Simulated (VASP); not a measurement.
# BePd (F-43m) in VASP: notebook, part 2 of 2

VASP 6.6.1. Earlier steps stand in the parts before.

**4. Relaxation of cell and atoms, PBE, target pressure 20 GPa, at which the enthalpy is minimised**

Contents of INCAR:

```
  PREC = Accurate
  ENCUT = 600
  EDIFF = 1E-7
  ISMEAR = 0
  SIGMA = 0.1
  LREAL = False
  LASPH = True
  NELM = 120
  ALGO = Normal
  ISIF = 3
  LWAVE = False
  LCHARG = False
  GGA = PE
  IBRION = 2
  NSW = 60
  EDIFFG = -0.03
  PSTRESS = 200.0
  GGA_COMPAT = False
  NELMIN = 4
```

Contents of KPOINTS:

```
Automatic mesh
0
Gamma
  8 8 8
```

Contents of POSCAR:

```
BePd
1.0
    0.0000000000      2.4450000000      2.4450000000
    2.4450000000      0.0000000000      2.4450000000
    2.4450000000      2.4450000000      0.0000000000
Be Pd
1 1
Direct
    0.0000000000      0.0000000000      0.0000000000
    0.2500000000      0.2500000000      0.2500000000
```

Potentials or basis: VASP PAW PBE potentials, release 64 (Be, Pd).

Run with:

```console
$ cat potpaw_PBE.64/Be/POTCAR potpaw_PBE.64/Pd/POTCAR > POTCAR
$ mpirun -np 1 vasp_std > vasp.out
```

OUTCAR:

```text
PREC = Accurate
   ENCUT = 600
   EDIFF = 1E-7
   ISMEAR = 0
   LREAL = False
   LASPH = True
   NELM = 120
   ISIF = 3
   GGA = PE
   IBRION = 2
   NSW = 60
   EDIFFG = -0.03
   PSTRESS = 200.0
   NELMIN = 4

 ion  position               nearest neighbor table
   1  0.000  0.000  0.000-   2 2.12   2 2.12   2 2.12   2 2.12
   2  0.250  0.250  0.250-   1 2.12   1 2.12   1 2.12   1 2.12

  LATTYP: Found a face centered cubic cell.
 ALAT       =     4.8900000000

  Lattice vectors:

 A1 = (   0.0000000000,   2.4450000000,   2.4450000000)
 A2 = (   2.4450000000,   0.0000000000,   2.4450000000)
 A3 = (   2.4450000000,   2.4450000000,   0.0000000000)

Analysis of symmetry for initial positions (statically):
=====================================================================
 Subroutine PRICEL returns:
 Original cell was already a primitive cell.

 Routine SETGRP: Setting up the symmetry group for a
 face centered cubic supercell.

 Subroutine GETGRP returns: Found 24 space group operations
 (whereof 24 operations were pure point group operations)
 out of a pool of 48 trial point group operations.

The static configuration has the point symmetry T_d .

Analysis of symmetry for dynamics (positions and initial velocities):
=====================================================================
 Subroutine PRICEL returns:
 Original cell was already a primitive cell.

 Routine SETGRP: Setting up the symmetry group for a
 face centered cubic supercell.

 Subroutine GETGRP returns: Found 24 space group operations
 (whereof 24 operations were pure point group operations)
 out of a pool of 48 trial point group operations.

The dynamic configuration has the point symmetry T_d .

 Subroutine INISYM returns: Found 24 space group operations
 (whereof 24 operations are pure point group operations),
 and found     1 'primitive' translations

[... 128 lines left out ...]
  energy-cutoff  :      600.00
  volume of cell :       29.23
 maximum number of plane-waves:       992
   NGX = 13   NGY = 13   NGZ = 13

--------------------------------------- Ionic step        1  -------------------------------------------

 number of electron      12.0000002 magnetization

 Free energy of the ion-electron system (eV)
  ---------------------------------------------------
  ext. energy  EPLUGINS =         0.00000000
  ---------------------------------------------------
  free energy    TOTEN  =        -8.38516362 eV

  energy without entropy =       -8.38091458  energy(sigma->0) =       -8.38303910

------------------------ aborting loop because EDIFF is reached ----------------------------------------

  FORCE on cell =-STRESS in cart. coord.  units (eV):
  Direction    XX          YY          ZZ          XY          YZ          ZX
  --------------------------------------------------------------------------------------
  -------------------------------------------------------------------------------------
  Total        1.0946944      1.0946944      1.0946944      0.0000000     -0.0000000      0.0000000
  in kB       59.9980181     59.9980181     59.9980181      0.0000000     -0.0000000      0.0000000
  external PRESSURE =    -140.0019819 kB  Pullay stress =     200.0000000 kB
[... 63 lines left out ...]
--------------------------------------- Ionic step        3  -------------------------------------------

 number of electron      12.0000000 magnetization

 Free energy of the ion-electron system (eV)
  ---------------------------------------------------
  ext. energy  EPLUGINS =         0.00000000
  ---------------------------------------------------
  free energy    TOTEN  =        -8.16291637 eV

  energy without entropy =       -8.15850007  energy(sigma->0) =       -8.16070822

 E-fermi :   7.2580     XC(G=0): -11.2788

 val. band max:        7.0625025349   @ k =   0.5000   0.0000   0.0000
 cond. band min:       7.2829342952   @ k =  -0.3750   0.5000   0.1250
 fundamental gap:      0.2204317603
 Fermi energy:         7.2579860616

 k-point     1 :       0.0000    0.0000    0.0000
  band No.  band energies     occupation
      1      -0.6332      2.00000
      2       2.4713      2.00000
      3       2.4713      2.00000
      4       2.4713      2.00000
      5       4.1386      2.00000
      6       4.1386      2.00000
      7      17.3986      0.00000
      8      17.3986      0.00000
      9      17.3986      0.00000
     10      20.0757      0.00000
[... 287 lines left out ...]
 k-point    24 :      -0.3750    0.2500    0.1250
  band No.  band energies     occupation
      1       1.9996      2.00000
      2       2.5462      2.00000
      3       3.0914      2.00000
      4       3.5275      2.00000
      5       4.3642      2.00000
      6       6.1828      2.00000
      7       7.2851      0.70116
      8      12.0384      0.00000
      9      12.8037      0.00000
     10      18.3589      0.00000

 [... further k-points ...]

------------------------ aborting loop because EDIFF is reached ----------------------------------------

  FORCE on cell =-STRESS in cart. coord.  units (eV):
  Direction    XX          YY          ZZ          XY          YZ          ZX
  --------------------------------------------------------------------------------------
  -------------------------------------------------------------------------------------
  Total        3.2586869      3.2586869      3.2586869      0.0000000      0.0000000     -0.0000000
  in kB      198.1755540    198.1755540    198.1755540      0.0000000      0.0000000     -0.0000000
  external PRESSURE =      -1.8244460 kB  Pullay stress =     200.0000000 kB
[... 21 lines left out ...]
  energy  without entropy=       -8.1585000668  energy(sigma->0) =       -8.16070822

  enthalpy is  TOTEN    =        -4.8742293197 eV   P V=        3.2886870521

 reached required accuracy - stopping structural energy minimisation
```

CONTCAR:

```text
BePd
   1.00000000000000
     0.0000000000000000    2.3616980980490436    2.3616980980490436
     2.3616980980490436   -0.0000000000000000    2.3616980980490436
     2.3616980980490436    2.3616980980490436    0.0000000000000000
  Be              Pd
     1     1
Direct
     0.0000000000000000    0.0000000000000000    0.0000000000000000
     0.2500000000000000    0.2500000000000000    0.2500000000000000

  0.00000000E+00  0.00000000E+00  0.00000000E+00
  0.00000000E+00  0.00000000E+00  0.00000000E+00
```

It took 22 s on 1 thread of AMD EPYC 7R13 (Zen 3), shared host; peak memory 0.14 GiB.

What came out:

```yaml
Free_energy: -8.1629 eV
Relaxed_volume: 13.17 Å³/atom
Relaxed_cell: a = 3.340 Å, b = 3.340 Å, c = 3.340 Å, α = 60.00°, β = 60.00°, γ = 60.00°
Space_group_after_relaxing_to_0.1_Å: F-43m (No. 216)
Energy_change_on_relaxing_the_run_minimises_the_enthalpy: +111.1 meV/atom
Ionic_steps: 3
Pressure_after_relaxing: 19.8 GPa
Band_gap_on_the_k_mesh: zero (bands 6 and 7 overlap by 0.58 eV)
```

Step by step:
| step | energy change (eV) | largest force (eV/Å) | pressure (GPa) | volume (Å³) |
| --- | --- | --- | --- | --- |
| 1 | 0.0000 | 0.0000 | 6.00 | 29.23 |
| 2 | 0.5975 | 0.0000 | 36.21 | 24.16 |
| 3 | 0.2222 | 0.0000 | 19.82 | 26.35 |

Final structure:
```
CELL_PARAMETERS angstrom
0.00000 2.36170 2.36170
2.36170 0.00000 2.36170
2.36170 2.36170 0.00000
ATOMIC_POSITIONS crystal
Be 0.00000 0.00000 0.00000
Pd 0.25000 0.25000 0.25000
```

Caveat: the cell is relaxed towards a set pressure, so the run minimises the enthalpy, not the energy.

**5. The runs side by side**

| cell | gap on the mesh (eV) | pressure (GPa) |
| --- | --- | --- |
| relaxed to 5 GPa | none | 5.0 |
| relaxed to 10 GPa | none | 10.0 |
| relaxed to 20 GPa | none | 19.8 |

Alike in all rows: task relaxation of cell and atoms; level PBE; potentials or basis VASP PAW PBE potentials, release 64 (Be, Pd); no spin polarisation; k mesh 8 × 8 × 8; cutoff (eV) 600; smearing gaussian 0.1 eV.

Caveats: the cell is relaxed towards a set pressure, so the run minimises the enthalpy, not the energy.

Absolute energies hang on the potentials; compare differences alone.

The gap in the log of VASP goes by the Fermi energy; the results here count the filled bands.